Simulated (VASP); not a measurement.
Here is a VASP 6.6.1 calculation.

The input INCAR:

```
ALGO = Normal ; EDIFF = 1E-6
ENCUT = 600 ; GGA = PS
GGA_COMPAT = F ; ISIF = 2
ISMEAR = 0 ; ISPIN = 2
LASPH = T ; LCHARG = F
LDAU = T ; LDAUJ = 0.9 0
LDAUL = 3 -1 ; LDAUPRINT = 1
LDAUTYPE = 1 ; LDAUU = 6 0
LMAXMIX = 6 ; LORBIT = 11
LREAL = F ; LWAVE = F
MAGMOM = 5.47 -0.08 ; NBANDS = 24
NELM = 200 ; PREC = Accurate
SIGMA = 0.05
```

File KPOINTS:

```
k-points
0
Gamma
  7 7 7
```

POSCAR

```
DyN
1.0
    0.0000000000      2.4525005700      2.4525005700
    2.4525005700      0.0000000000      2.4525005700
    2.4525005700      2.4525005700      0.0000000000
Dy N
1 1
Direct
    0.5000000000      0.5000000000      0.5000000000
    0.0000000000      0.0000000000      0.0000000000
```

Potentials or basis: VASP PAW PBE potentials, release 64 (Dy, N).

Run with:

```sh
$ cat potpaw_PBE.64/Dy/POTCAR potpaw_PBE.64/N/POTCAR > POTCAR
$ mpirun -np 1 vasp_std > vasp.out
```

Question: Predict the net moment.

Answer: 5.03 μB per cell.

Question: Estimate the pressure.

Answer: -6.1 GPa.

Question: What does it give for the site moments?

Answer: Dy +4.84; N +0.06 μB.

Eigenvalues of the final occupation matrices:
```tsv
site	spin	trace	eigenvalues
site 1 f	1	6.99	1.00 1.00 1.00 1.00 1.00 1.00 1.00
site 1 f	2	2.15	0.00 0.01 0.01 0.01 0.71 0.71 0.71
```

Caveat: the magnetic or orbital state may not be the lowest; the cell stands under tension; the PAW data sets were made with another functional, which shifts forces and pressure a little; spin-orbit coupling is left out, which moves the levels of the heavy elements.

Timing: the PBEsol+U single point behind this (2 atoms in its input) took 2.7 min of wall time on one MPI rank of Intel Xeon 8481C. The host was shared, so the time is rough.
